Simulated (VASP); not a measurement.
# CsK (Pm-3m) in VASP: further runs

Runs on CsK. Level: PBEsol. Tasks: single point.

All numbers are computed with VASP 6.6.1; they aren't measurements. Logs are shortened: lines on timing, memory, paths and dates and some standing lists are left out, and cuts for length are marked.

## 1. The cell of the first run

It takes space group Pm-3m (No. 221, cubic). The conventional cell has a = 5.645 Å, b = 5.645 Å, c = 5.645 Å, α = 90.00°, β = 90.00°, γ = 90.00°.

## 2. Single point, PBEsol

Input file INCAR:

```
  PREC = Accurate
  ENCUT = 520
  EDIFF = 1E-6
  ISMEAR = -1
  SIGMA = 0.05
  LREAL = F
  LASPH = T
  NELM = 80
  ALGO = Normal
  ISIF = 2
  LWAVE = F
  LCHARG = T
  GGA = PS
  LELF = T
  LVHAR = T
  NBANDS = 16
```

Input file KPOINTS:

```
Automatic mesh
0
Gamma
  8 8 8
```

Input file POSCAR:

```
CsK
1.0
    5.6450000000      0.0000000000      0.0000000000
    0.0000000000      5.6450000000      0.0000000000
    0.0000000000      0.0000000000      5.6450000000
Cs K
1 1
Direct
    0.0000000000      0.0000000000      0.0000000000
    0.5000000000      0.5000000000      0.5000000000
```

Potentials or basis: VASP PAW PBE potentials, release 64 (Cs_sv, K_sv).

Command:

```console
cat potpaw_PBE.64/Cs_sv/POTCAR potpaw_PBE.64/K_sv/POTCAR > POTCAR
mpirun -np 1 vasp_std > vasp.out
```

OUTCAR:

```text
PREC = Accurate
   ENCUT = 520
   EDIFF = 1E-6
   ISMEAR = -1
   LREAL = F
   LASPH = T
   NELM = 80
   ISIF = 2
   GGA = PS

 ion  position               nearest neighbor table
   1  0.000  0.000  0.000-
   2  0.500  0.500  0.500-

  LATTYP: Found a simple cubic cell.
 ALAT       =     5.6450000000

  Lattice vectors:

 A1 = (   5.6450000000,   0.0000000000,   0.0000000000)
 A2 = (   0.0000000000,   5.6450000000,   0.0000000000)
 A3 = (   0.0000000000,   0.0000000000,   5.6450000000)

Analysis of symmetry for initial positions (statically):
=====================================================================
 Subroutine PRICEL returns:
 Original cell was already a primitive cell.

 Routine SETGRP: Setting up the symmetry group for a
 simple cubic supercell.

 Subroutine GETGRP returns: Found 48 space group operations
 (whereof 48 operations were pure point group operations)
 out of a pool of 48 trial point group operations.

The static configuration has the point symmetry O_h .

Analysis of symmetry for dynamics (positions and initial velocities):
=====================================================================
 Subroutine PRICEL returns:
 Original cell was already a primitive cell.

 Routine SETGRP: Setting up the symmetry group for a
 simple cubic supercell.

 Subroutine GETGRP returns: Found 48 space group operations
 (whereof 48 operations were pure point group operations)
 out of a pool of 48 trial point group operations.

The dynamic configuration has the point symmetry O_h .

 Subroutine INISYM returns: Found 48 space group operations
 (whereof 48 operations are pure point group operations),
 and found     1 'primitive' translations

----------------------------------------------------------------------------------------

                                     Primitive cell

  volume of cell :     179.8837

  direct lattice vectors                    reciprocal lattice vectors
     5.645000000  0.000000000  0.000000000     0.177147919  0.000000000  0.000000000
     0.000000000  5.645000000  0.000000000     0.000000000  0.177147919  0.000000000
     0.000000000  0.000000000  5.645000000     0.000000000  0.000000000  0.177147919

  length of vectors
     5.645000000  5.645000000  5.645000000     0.177147919  0.177147919  0.177147919

  position of ions in fractional coordinates (direct lattice)
     0.000000000  0.000000000  0.000000000
     0.500000000  0.500000000  0.500000000

  ion indices of the primitive-cell ions
   primitive index   ion index
                 1           1
                 2           2

----------------------------------------------------------------------------------------

 KPOINTS: Automatic mesh

Automatic generation of k-mesh.
 Grid dimensions read from file:
 generate k-points for:    8    8    8

 Generating k-lattice:

  Cartesian coordinates                     Fractional coordinates (reciprocal lattice)
     0.022143490  0.000000000  0.000000000     0.125000000  0.000000000  0.000000000
     0.000000000  0.022143490  0.000000000     0.000000000  0.125000000  0.000000000
     0.000000000  0.000000000  0.022143490     0.000000000  0.000000000  0.125000000

  Length of vectors
     0.022143490  0.022143490  0.022143490

  Shift w.r.t. Gamma in fractional coordinates (k-lattice)
     0.000000000  0.000000000  0.000000000

 Subroutine IBZKPT returns following result:
 ===========================================

 Found     35 irreducible k-points:

 Following reciprocal coordinates:
            Coordinates               Weight
  0.000000  0.000000  0.000000      1.000000
  0.125000  0.000000  0.000000      6.000000
  0.250000  0.000000  0.000000      6.000000
  0.375000  0.000000  0.000000      6.000000
  0.500000  0.000000  0.000000      3.000000
  0.125000  0.125000  0.000000     12.000000
[... 16 lines left out ...]
  0.375000  0.375000  0.125000     24.000000
  0.500000  0.375000  0.125000     24.000000
 [... further k-points ...]
   k-points           NKPTS =     35   k-points in BZ     NKDIM =     35   number of bands    NBANDS=     16
   number of dos      NEDOS =    301   number of ions     NIONS =      2
   total plane-waves  NPLWV =  74088
   dimension x,y,z NGX =    42 NGY =   42 NGZ =   42
   dimension x,y,z NGXF=    84 NGYF=   84 NGZF=   84
   ions per type =               1   1
   NGX,Y,Z   is equivalent  to a cutoff of  12.37, 12.37, 12.37 a.u.
   NGXF,Y,Z  is equivalent  to a cutoff of  24.74, 24.74, 24.74 a.u.
 SYSTEM =  unknown system
   PREC   = accura    normal or accurate (medium, high low for compatibility)
   ISTART =      0    job   : 0-new  1-cont  2-samecut
   ICHARG =      2    charge: 1-file 2-atom 10-const
   ISPIN  =      1    spin polarized calculation?
   LNONCOLLINEAR =      F non collinear calculations
   LSORBIT =      F    spin-orbit coupling
   LASPH  =      T    aspherical Exc in radial PAW
   ENCUT  =  520.0 eV  38.22 Ry    6.18 a.u.  10.50 10.50 10.50*2*pi/ulx,y,z
   NELM   =     80;   NELMIN=  2; NELMDL= -5     # of ELM steps
   EDIFF  = 0.1E-05   stopping-criterion for ELM
   LREAL  =      F    real-space projection
   EDIFFG = 0.1E-04   stopping-criterion for IOM
   NSW    =      0    number of steps for IOM
   IBRION =     -1    ionic relax: 0-MD 1-quasi-New 2-CG
   NFREE  =      0    steps in history (QN), initial steepest desc. (CG)
   ISIF   =      2    stress and relaxation
   ISYM   =      2    0-nonsym 1-usesym 2-fastsym
   POTIM  = 0.5000    time-step for ionic-motion
   TEBEG  =    0.0;   TEEND  =   0.0 temperature during run
   PSTRESS=    0.0 pullay stress
   NELECT =      18.0000    total number of electrons
   NUPDOWN=      -1.0000    fix difference up-down
   EMIN   =  10.00;   EMAX   =-10.00  energy-range for DOS
   EFERMI =   0.00;   METHOD = LEGACY
   ISMEAR =    -1;   SIGMA  =   0.05  broadening in eV -4-tet -1-fermi 0-gaus
   EFERMI_NEDOS =   21; number of points for ismear=-14 and -15
   IALGO  =     38    algorithm
   IMIX   =      4    mixing-type and parameters
     AMIX     =   0.40;   BMIX     =  1.00
     AMIX_MAG =   1.60;   BMIX_MAG =  1.00
  volume/ion in A,a.u.               =      89.94       606.96
  Fermi-wavevector in a.u.,A,eV,Ry     =   0.760038  1.436263  7.859502  0.577657
  Thomas-Fermi vector in A             =   1.858966
   LORBIT       =      0    0 simple, 1 ext, 2 COOP (PROOUT), +10 PAW based schemes
   GGA     = PS    functional components
   LHFCALC =     F    Hartree Fock is set to
   AEXX    =    0.0000 exact exchange contribution
   IVDW    =     0    specifies the selected vdW correction
   LEPSILON=     F    determine dielectric tensor
   LRPA    =     F    only Hartree local field effects (RPA)
 non-spin polarized calculation
  energy-cutoff  :      520.00
  volume of cell :      179.88
 maximum number of plane-waves:      4945
 NGX is ok and might be reduce to    42
   NGX = 21   NGY = 21   NGZ = 21

 number of electron      18.0000006 magnetization

 Free energy of the ion-electron system (eV)
  ---------------------------------------------------
  ext. energy  EPLUGINS =         0.00000000
  ---------------------------------------------------
  free energy    TOTEN  =        -2.07573746 eV

  energy without entropy =       -2.06393564  energy(sigma->0) =       -2.06983655

 E-fermi :   0.2339     XC(G=0):  -5.6918

 val. band max:        0.1619145694   @ k =   0.5000   0.5000   0.0000
 cond. band min:       0.2413996880   @ k =   0.5000   0.5000   0.1250
 fundamental gap:      0.0794851186
 Fermi energy:         0.2339159626

 k-point     1 :       0.0000    0.0000    0.0000
  band No.  band energies     occupation
      1     -31.8343      2.00000
      2     -23.4379      2.00000
      3     -15.3744      2.00000
      4     -15.3744      2.00000
      5     -15.3744      2.00000
      6     -10.2082      2.00000
[... 8 lines left out ...]
     15       3.5231      0.00000
     16       3.5231      0.00000

 k-point     2 :       0.1250    0.0000    0.0000
  band No.  band energies     occupation
      1     -31.8343      2.00000
      2     -23.4377      2.00000
      3     -15.3750      2.00000
      4     -15.3743      2.00000
      5     -15.3743      2.00000
      6     -10.2167      2.00000
[... 8 lines left out ...]
     15       3.5727      0.00000
     16       3.7105      0.00000

 k-point     3 :       0.2500    0.0000    0.0000
  band No.  band energies     occupation
      1     -31.8343      2.00000
      2     -23.4373      2.00000
      3     -15.3767      2.00000
      4     -15.3741      2.00000
      5     -15.3741      2.00000
      6     -10.2369      2.00000
[... 8 lines left out ...]
     15       3.6805      0.00000
     16       3.7161      0.00000

 k-point     4 :       0.3750    0.0000    0.0000
  band No.  band energies     occupation
      1     -31.8343      2.00000
      2     -23.4368      2.00000
      3     -15.3783      2.00000
      4     -15.3740      2.00000
      5     -15.3740      2.00000
      6     -10.2569      2.00000
[... 8 lines left out ...]
     15       3.7050      0.00000
     16       3.7193      0.00000
[... 324 lines left out ...]
 k-point    22 :       0.5000    0.2500    0.1250
  band No.  band energies     occupation
      1     -31.8342      2.00000
      2     -23.4358      2.00000
      3     -15.3788      2.00000
      4     -15.3763      2.00000
      5     -15.3744      2.00000
      6     -10.2600      2.00000
[... 8 lines left out ...]
     15       3.9447      0.00000
     16       4.0569      0.00000

 k-point    23 :       0.3750    0.3750    0.1250
  band No.  band energies     occupation
      1     -31.8342      2.00000
      2     -23.4355      2.00000
      3     -15.3780      2.00000
      4     -15.3780      2.00000
      5     -15.3743      2.00000
      6     -10.2500      2.00000
[... 8 lines left out ...]
     15       3.8266      0.00000
     16       4.4217      0.00000

 k-point    24 :       0.5000    0.3750    0.1250
  band No.  band energies     occupation
      1     -31.8342      2.00000
      2     -23.4353      2.00000
      3     -15.3787      2.00000
      4     -15.3780      2.00000
      5     -15.3743      2.00000
      6     -10.2572      2.00000
[... 8 lines left out ...]
     15       4.0448      0.00000
     16       4.1897      0.00000

 [... further k-points ...]

------------------------ aborting loop because EDIFF is reached ----------------------------------------

  FORCE on cell =-STRESS in cart. coord.  units (eV):
  Direction    XX          YY          ZZ          XY          YZ          ZX
  --------------------------------------------------------------------------------------
  -------------------------------------------------------------------------------------
  Total       -0.0662258     -0.0662258     -0.0662258      0.0000000     -0.0000000      0.0000000
  in kB       -0.5898556     -0.5898556     -0.5898556      0.0000000     -0.0000000      0.0000000
  external PRESSURE =      -0.5898556 kB  Pullay stress =       0.0000000 kB

 VOLUME and BASIS-vectors are now :
 -----------------------------------------------------------------------------
  energy-cutoff  :      520.00
  volume of cell :      179.88
      direct lattice vectors                 reciprocal lattice vectors
     5.645000000  0.000000000  0.000000000     0.177147919  0.000000000  0.000000000
     0.000000000  5.645000000  0.000000000     0.000000000  0.177147919  0.000000000
     0.000000000  0.000000000  5.645000000     0.000000000  0.000000000  0.177147919

 POSITION                                       TOTAL-FORCE (eV/Angst)
 -----------------------------------------------------------------------------------
      0.00000      0.00000      0.00000         0.000000      0.000000      0.000000
      2.82250      2.82250      2.82250         0.000000      0.000000      0.000000
 -----------------------------------------------------------------------------------
    total drift:                                0.000000     -0.000000     -0.000000

  FREE ENERGIE OF THE ION-ELECTRON SYSTEM (eV)
  ---------------------------------------------------
  free  energy   TOTEN  =        -2.0757374568 eV

  energy  without entropy=       -2.0639356351  energy(sigma->0) =       -2.06983655
```

It took 2.3 min on 1 thread of Intel Xeon 8259CL, shared host; peak memory 0.3 GiB.

What came out:

```yaml
Free_energy: -2.0757 eV
Pressure: -0.1 GPa
Band_gap_on_the_k_mesh: zero (bands 9 and 10 overlap by 1.22 eV)
```

Caveat: the PAW data sets were made with another functional, which shifts forces and pressure a little; spin-orbit coupling is left out, which moves the levels of the heavy elements.

(Continued in part 2 of 2.)

The gap in the log of VASP goes by the Fermi energy; the results here count the filled bands.